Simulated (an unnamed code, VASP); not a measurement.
**Two plane-wave programs on V3RuN**

File INCAR:

```
SYSTEM = V3RuN
PREC = Accurate ; ENCUT = 600
EDIFF = 1E-6 ; ISMEAR = -1
SIGMA = 0.001 ; LREAL = .FALSE.
LASPH = .TRUE. ; NELM = 100
ALGO = Normal ; ISIF = 3
LWAVE = .FALSE. ; LCHARG = .FALSE.
GGA = PE ; IBRION = 2
NSW = 60 ; EDIFFG = -0.01
```

KPOINTS

```
regular mesh
0
G
  5 5 5
  0 0 0
```

The input POSCAR:

```
V3RuN
1.0
    3.8899709900      0.0000000000      0.0000000000
    0.0000000000      3.8899709900      0.0000000000
    0.0000000000      0.0000000000      3.8899709900
Ru V N
1 3 1
Direct
    0.0000000000      0.0000000000      0.0000000000
    0.0000000000      0.5000000000      0.5000000000
    0.5000000000      0.0000000000      0.5000000000
    0.5000000000      0.5000000000      0.0000000000
    0.5000000000      0.5000000000      0.5000000000
```

Input for the unnamed code:

```yaml
crystal:
  lattice:
    - [3.88997099, 0.0, 0.0]
    - [0.0, 3.88997099, 0.0]
    - [0.0, 0.0, 3.88997099]
  atoms:
    - { symbol: Ru, position: [0.0, 0.0, 0.0] }
    - { symbol: V, position: [0.0, 0.5, 0.5] }
    - { symbol: V, position: [0.5, 0.0, 0.5] }
    - { symbol: V, position: [0.5, 0.5, 0.0] }
    - { symbol: "N", position: [0.5, 0.5, 0.5] }
  symmetry: { tolerance: 0.0003 }
kpoints:
  mp_grid: { grid: [5, 5, 5], shift: [0, 0, 0] }
magnetization:
  spin_polarized: false
scf:
  occupations: { method: fermi_dirac, width: 0.001 }
hamiltonian:
  pseudopotentials: { kind: paw }
  xc: pbe
basis:
  ecutwfc: 420
output:
  forces: true
  stress: true
  eigenvalues: true
relax:
  max_steps: 40
  cell: {}
```

The cell was built by a generator and needn't be a form met in nature.

Alike in both runs: task relaxation of cell and atoms; functional PBE; k mesh 5 × 5 × 5; occupations fermi-dirac, width 0.001 eV; no spin polarisation.

```csv
,VASP,unnamed code
version,VASP 6.6.1,unnamed code
potentials or method,"VASP PAW PBE potentials, release 64 (Ru_pv, V_sv, N)",PAW plane waves
plane-wave cutoff (eV),600,420
valence electrons in the cell,58,60
```

|  | VASP | unnamed code | unnamed code less VASP |
| --- | --- | --- | --- |
| gap on the k mesh at the Fermi level, each at its own relaxed structure (eV) | none | none | - |
| relaxed volume (Å³/atom) | 11.98 | 11.96 | -0.026 |
| relaxed cell length with the largest relative difference (Å) | 3.913 | 3.910 | -0.0028 |
| energy change over the relaxation (meV/atom) | -3 | -2 | +0.6 |

A gap of «none» marks a metal or a gap that the smearing closes. The two sets of potentials don't hold the same shells in valence.

Caveats: the run has no spin polarisation. With open d or f shells a metallic result of PBE can be an artefact of self-interaction; +U or a hybrid may open a gap.
